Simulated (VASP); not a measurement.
# K2RbLiSe2 (P-4m2) in VASP: single point with LDA

Aim: the single point of K2RbLiSe2 with LDA.

Program: VASP 6.6.1. These are calculated values, not measurements. Logs are shortened: lines on timing, memory, paths and dates and some standing lists are left out, and cuts for length are marked.

## 1. The cell of the first run

Symmetry: P-4m2, No. 115, tetragonal system. Conventional cell: a = 4.744 Å, b = 4.744 Å, c = 7.936 Å, α = 90.00°, β = 90.00°, γ = 90.00°. Within 4.2 Å of K (site symmetry 2mm) lie 5 Se at 3.16 to 3.49 Å and 2 Li at 3.72 Å and 2 Rb at 3.72 Å and 4 K at 4.02 Å. Within 4.0 Å of Li (site symmetry -4m2) lie 4 Se at 3.05 Å and 4 Rb at 3.35 Å and 4 K at 3.72 Å. Rb (site symmetry -4m2) has 4 Se at 3.05 Å and 4 Li at 3.35 Å and 4 K at 3.72 Å within 4.0 Å. Within 4.0 Å of Se (site symmetry 2mm) lie 2 Li at 3.05 Å and 2 Rb at 3.05 Å and 5 K at 3.16 to 3.49 Å.

## 2. Single point, LDA

File INCAR:

```
  PREC = Accurate
  ENCUT = 520
  EDIFF = 1E-6
  ISMEAR = 0
  SIGMA = 0.01
  LREAL = False
  LASPH = True
  NELM = 80
  ALGO = Normal
  ISIF = 2
  LWAVE = False
  LCHARG = False
  GGA = CA
  NBANDS = 30
```

File KPOINTS:

```
Automatic mesh
0
Gamma
  6 4 6
```

File POSCAR:

```
K2RbLiSe2
1.0
    4.7442086940      0.0000000000      0.0000000000
    0.0000000000      7.9363963080      0.0000000000
    0.0000000000      0.0000000000      4.7442086940
K Li Rb Se
2 1 1 2
Direct
    0.0000000000      0.6394271960      0.5000000000
    0.5000000000      0.3605728040      0.0000000000
    0.5000000000      0.0000000000      0.5000000000
    0.0000000000      0.0000000000      0.0000000000
    0.0000000000      0.2413018148      0.5000000000
    0.5000000000      0.7586981852      0.0000000000
```

Potentials or basis: VASP PAW LDA potentials, release 64 (K_sv, Li_sv, Rb_sv, Se).

The run is started by

```sh
cat potpaw_LDA.64/K_sv/POTCAR potpaw_LDA.64/Li_sv/POTCAR potpaw_LDA.64/Rb_sv/POTCAR potpaw_LDA.64/Se/POTCAR > POTCAR
mpirun -np 1 vasp_std > vasp.out
```

OUTCAR:

```text
PREC = Accurate
   ENCUT = 520
   EDIFF = 1E-6
   ISMEAR = 0
   LREAL = False
   LASPH = True
   NELM = 80
   ISIF = 2
   GGA = CA

 ion  position               nearest neighbor table
   1  0.000  0.639  0.500-   5 3.16   4 3.72   4 3.72
   2  0.500  0.361  0.000-   6 3.16   4 3.72   4 3.72
   3  0.500  0.000  0.500-   4 3.35   4 3.35   4 3.35   4 3.35
   4  0.000  0.000  0.000-   5 3.05   6 3.05   5 3.05   6 3.05   3 3.35   3 3.35   3 3.35   3 3.35
                             2 3.72   1 3.72   2 3.72   1 3.72
   5  0.000  0.241  0.500-   4 3.05   4 3.05   1 3.16
   6  0.500  0.759  0.000-   4 3.05   4 3.05   2 3.16

  LATTYP: Found a simple tetragonal cell.
 ALAT       =     4.7442086940
 C/A-ratio  =     1.6728598634

  Lattice vectors:

 A1 = (  -4.7442086940,   0.0000000000,   0.0000000000)
 A2 = (   0.0000000000,   0.0000000000,   4.7442086940)
 A3 = (   0.0000000000,   7.9363963080,   0.0000000000)

Analysis of symmetry for initial positions (statically):
=====================================================================
 Subroutine PRICEL returns:
 Original cell was already a primitive cell.

 Routine SETGRP: Setting up the symmetry group for a
 simple tetragonal supercell.

 Subroutine GETGRP returns: Found  8 space group operations
 (whereof  8 operations were pure point group operations)
 out of a pool of 16 trial point group operations.

The static configuration has the point symmetry D_2d.

Analysis of symmetry for dynamics (positions and initial velocities):
=====================================================================
 Subroutine PRICEL returns:
 Original cell was already a primitive cell.

 Routine SETGRP: Setting up the symmetry group for a
 simple tetragonal supercell.

 Subroutine GETGRP returns: Found  8 space group operations
 (whereof  8 operations were pure point group operations)
 out of a pool of 16 trial point group operations.

The dynamic configuration has the point symmetry D_2d.

 Subroutine INISYM returns: Found  8 space group operations
 (whereof  8 operations are pure point group operations),
 and found     1 'primitive' translations

----------------------------------------------------------------------------------------

                                     Primitive cell

  volume of cell :     178.6286

  direct lattice vectors                    reciprocal lattice vectors
     4.744208694  0.000000000  0.000000000     0.210783308  0.000000000  0.000000000
     0.000000000  7.936396308  0.000000000     0.000000000  0.126001772  0.000000000
     0.000000000  0.000000000  4.744208694     0.000000000  0.000000000  0.210783308

  length of vectors
     4.744208694  7.936396308  4.744208694     0.210783308  0.126001772  0.210783308

  position of ions in fractional coordinates (direct lattice)
     0.000000000  0.639427196  0.500000000
     0.500000000  0.360572804  0.000000000
     0.500000000  0.000000000  0.500000000
     0.000000000  0.000000000  0.000000000
     0.000000000  0.241301815  0.500000000
     0.500000000  0.758698185  0.000000000

  ion indices of the primitive-cell ions
   primitive index   ion index
                 1           1
                 2           2
                 3           3
                 4           4
                 5           5
                 6           6

----------------------------------------------------------------------------------------

 KPOINTS: Automatic mesh

Automatic generation of k-mesh.
 Grid dimensions read from file:
 generate k-points for:    6    4    6

 Generating k-lattice:

  Cartesian coordinates                     Fractional coordinates (reciprocal lattice)
     0.035130551  0.000000000  0.000000000     0.166666667  0.000000000  0.000000000
     0.000000000  0.031500443  0.000000000     0.000000000  0.250000000  0.000000000
     0.000000000  0.000000000  0.035130551     0.000000000  0.000000000  0.166666667

  Length of vectors
     0.035130551  0.031500443  0.035130551

  Shift w.r.t. Gamma in fractional coordinates (k-lattice)
     0.000000000  0.000000000  0.000000000

 Subroutine IBZKPT returns following result:
 ===========================================

 Found     30 irreducible k-points:

 Following reciprocal coordinates:
            Coordinates               Weight
  0.000000  0.000000  0.000000      1.000000
  0.166667  0.000000  0.000000      4.000000
  0.333333  0.000000  0.000000      4.000000
  0.500000  0.000000  0.000000      2.000000
  0.000000  0.250000  0.000000      2.000000
  0.166667  0.250000  0.000000      8.000000
[... 16 lines left out ...]
  0.500000  0.000000  0.333333      4.000000
  0.333333  0.250000  0.333333      8.000000
 [... further k-points ...]
   k-points           NKPTS =     30   k-points in BZ     NKDIM =     30   number of bands    NBANDS=     30
   number of dos      NEDOS =    301   number of ions     NIONS =      6
   total plane-waves  NPLWV =  77760
   dimension x,y,z NGX =    36 NGY =   60 NGZ =   36
   dimension x,y,z NGXF=    72 NGYF=  120 NGZF=   72
   ions per type =               2   1   1   2
   NGX,Y,Z   is equivalent  to a cutoff of  12.62, 12.57, 12.62 a.u.
   NGXF,Y,Z  is equivalent  to a cutoff of  25.23, 25.14, 25.23 a.u.
 SYSTEM =  unknown system
   PREC   = accura    normal or accurate (medium, high low for compatibility)
   ISTART =      0    job   : 0-new  1-cont  2-samecut
   ICHARG =      2    charge: 1-file 2-atom 10-const
   ISPIN  =      1    spin polarized calculation?
   LNONCOLLINEAR =      F non collinear calculations
   LSORBIT =      F    spin-orbit coupling
   LASPH  =      T    aspherical Exc in radial PAW
   ENCUT  =  520.0 eV  38.22 Ry    6.18 a.u.   8.82 14.76  8.82*2*pi/ulx,y,z
   NELM   =     80;   NELMIN=  2; NELMDL= -5     # of ELM steps
   EDIFF  = 0.1E-05   stopping-criterion for ELM
   LREAL  =      F    real-space projection
   EDIFFG = 0.1E-04   stopping-criterion for IOM
   NSW    =      0    number of steps for IOM
   IBRION =     -1    ionic relax: 0-MD 1-quasi-New 2-CG
   NFREE  =      0    steps in history (QN), initial steepest desc. (CG)
   ISIF   =      2    stress and relaxation
   ISYM   =      2    0-nonsym 1-usesym 2-fastsym
   POTIM  = 0.5000    time-step for ionic-motion
   TEBEG  =    0.0;   TEEND  =   0.0 temperature during run
   PSTRESS=    0.0 pullay stress
   NELECT =      42.0000    total number of electrons
   NUPDOWN=      -1.0000    fix difference up-down
   EMIN   =  10.00;   EMAX   =-10.00  energy-range for DOS
   EFERMI =   0.00;   METHOD = LEGACY
   ISMEAR =     0;   SIGMA  =   0.01  broadening in eV -4-tet -1-fermi 0-gaus
   EFERMI_NEDOS =   21; number of points for ismear=-14 and -15
   IALGO  =     38    algorithm
   IMIX   =      4    mixing-type and parameters
     AMIX     =   0.40;   BMIX     =  1.00
     AMIX_MAG =   1.60;   BMIX_MAG =  1.00
  volume/ion in A,a.u.               =      29.77       200.91
  Fermi-wavevector in a.u.,A,eV,Ry     =   1.010433  1.909442 13.891213  1.020975
  Thomas-Fermi vector in A             =   2.143422
   LORBIT       =      0    0 simple, 1 ext, 2 COOP (PROOUT), +10 PAW based schemes
   GGA     = CA    functional components
   LHFCALC =     F    Hartree Fock is set to
   AEXX    =    0.0000 exact exchange contribution
   IVDW    =     0    specifies the selected vdW correction
   LEPSILON=     F    determine dielectric tensor
   LRPA    =     F    only Hartree local field effects (RPA)
 non-spin polarized calculation
 Gauss-broadening in eV      SIGMA  =   0.01
  energy-cutoff  :      520.00
  volume of cell :      178.63
 maximum number of plane-waves:      4864
 NGX is ok and might be reduce to    36
   NGX = 17   NGY = 29   NGZ = 17

 number of electron      41.9999984 magnetization

 Free energy of the ion-electron system (eV)
  ---------------------------------------------------
  ext. energy  EPLUGINS =         0.00000000
  ---------------------------------------------------
  free energy    TOTEN  =       -19.77313900 eV

  energy without entropy =      -19.77313900  energy(sigma->0) =      -19.77313900

 E-fermi :   0.1773     XC(G=0):  -8.3219

 val. band max:        0.1093141279   @ k =   0.0000   0.0000   0.0000
 cond. band min:       1.9683879750   @ k =   0.0000   0.0000   0.0000
 fundamental gap:      1.8590738472
 Fermi energy:         0.1772918345

 k-point     1 :       0.0000    0.0000    0.0000
  band No.  band energies     occupation
      1     -45.0909      2.00000
      2     -28.9549      2.00000
      3     -28.9319      2.00000
      4     -25.2460      2.00000
      5     -12.7988      2.00000
      6     -12.7952      2.00000
[... 22 lines left out ...]
     29       6.3338      0.00000
     30       6.4813      0.00000

 k-point     2 :       0.1667    0.0000    0.0000
  band No.  band energies     occupation
      1     -45.0909      2.00000
      2     -28.9530      2.00000
      3     -28.9331      2.00000
      4     -25.2445      2.00000
      5     -12.8255      2.00000
      6     -12.8049      2.00000
[... 22 lines left out ...]
     29       6.4520      0.00000
     30       6.5973      0.00000

 k-point     3 :       0.3333    0.0000    0.0000
  band No.  band energies     occupation
      1     -45.0908      2.00000
      2     -28.9481      2.00000
      3     -28.9366      2.00000
      4     -25.2416      2.00000
      5     -12.8609      2.00000
      6     -12.8289      2.00000
[... 22 lines left out ...]
     29       6.5496      0.00000
     30       7.1054      0.00000

 k-point     4 :       0.5000    0.0000    0.0000
  band No.  band energies     occupation
      1     -45.0908      2.00000
      2     -28.9420      2.00000
      3     -28.9419      2.00000
      4     -25.2401      2.00000
      5     -12.8670      2.00000
      6     -12.8525      2.00000
[... 616 lines left out ...]
     29       6.7876      0.00000
     30       7.3503      0.00000

 k-point    23 :       0.5000    0.0000    0.3333
  band No.  band energies     occupation
      1     -45.0908      2.00000
      2     -28.9409      2.00000
      3     -28.9409      2.00000
      4     -25.2355      2.00000
      5     -12.8083      2.00000
      6     -12.8050      2.00000
[... 22 lines left out ...]
     29       7.2257      0.00000
     30       7.3012      0.00000

 k-point    24 :       0.3333    0.2500    0.3333
  band No.  band energies     occupation
      1     -45.0908      2.00000
      2     -28.9441      2.00000
      3     -28.9384      2.00000
      4     -25.2370      2.00000
      5     -12.8217      2.00000
      6     -12.8065      2.00000
[... 22 lines left out ...]
     29       6.8111      0.00000
     30       7.1375      0.00000

 [... further k-points ...]

------------------------ aborting loop because EDIFF is reached ----------------------------------------

  FORCE on cell =-STRESS in cart. coord.  units (eV):
  Direction    XX          YY          ZZ          XY          YZ          ZX
  --------------------------------------------------------------------------------------
  -------------------------------------------------------------------------------------
  Total        0.0452975      0.1816889      0.0452975      0.0000000      0.0000000      0.0000000
  in kB        0.4062877      1.6296260      0.4062877      0.0000000      0.0000000      0.0000000
  external PRESSURE =       0.8140671 kB  Pullay stress =       0.0000000 kB

 VOLUME and BASIS-vectors are now :
 -----------------------------------------------------------------------------
  energy-cutoff  :      520.00
  volume of cell :      178.63
      direct lattice vectors                 reciprocal lattice vectors
     4.744208694  0.000000000  0.000000000     0.210783308  0.000000000  0.000000000
     0.000000000  7.936396308  0.000000000     0.000000000  0.126001772  0.000000000
     0.000000000  0.000000000  4.744208694     0.000000000  0.000000000  0.210783308

 POSITION                                       TOTAL-FORCE (eV/Angst)
 -----------------------------------------------------------------------------------
      0.00000      5.07475      2.37210         0.000000      0.016836      0.000000
      2.37210      2.86165      0.00000         0.000000     -0.016836     -0.000000
      2.37210      0.00000      2.37210         0.000000     -0.000000      0.000000
      0.00000      0.00000      0.00000         0.000000     -0.000000      0.000000
      0.00000      1.91507      2.37210         0.000000      0.021153     -0.000000
      2.37210      6.02133      0.00000         0.000000     -0.021153     -0.000000
 -----------------------------------------------------------------------------------
    total drift:                                0.000000     -0.000000      0.000000

  FREE ENERGIE OF THE ION-ELECTRON SYSTEM (eV)
  ---------------------------------------------------
  free  energy   TOTEN  =       -19.7731390026 eV

  energy  without entropy=      -19.7731390026  energy(sigma->0) =      -19.77313900
```

Run time: 74 s. Hardware: 1 thread of Intel Xeon 6975P-C (Granite Rapids), shared host; peak memory 0.32 GiB.

Results:

- Free energy: -19.7731 eV
- Largest force: 0.021 eV/Å
- Band gap on the k mesh: 1.86 eV, direct

Forces on the atoms (eV/Å):
```
K    0.000  0.017  0.000
K    0.000 -0.017  0.000
Li   0.000  0.000  0.000
Rb   0.000  0.000  0.000
Se   0.000  0.021  0.000
Se   0.000 -0.021  0.000
```

Caveat: the cutoff is under 1.25 times the usual one of these potentials, so pressure, stress and relaxed cells hold a basis-set (Pulay) error.
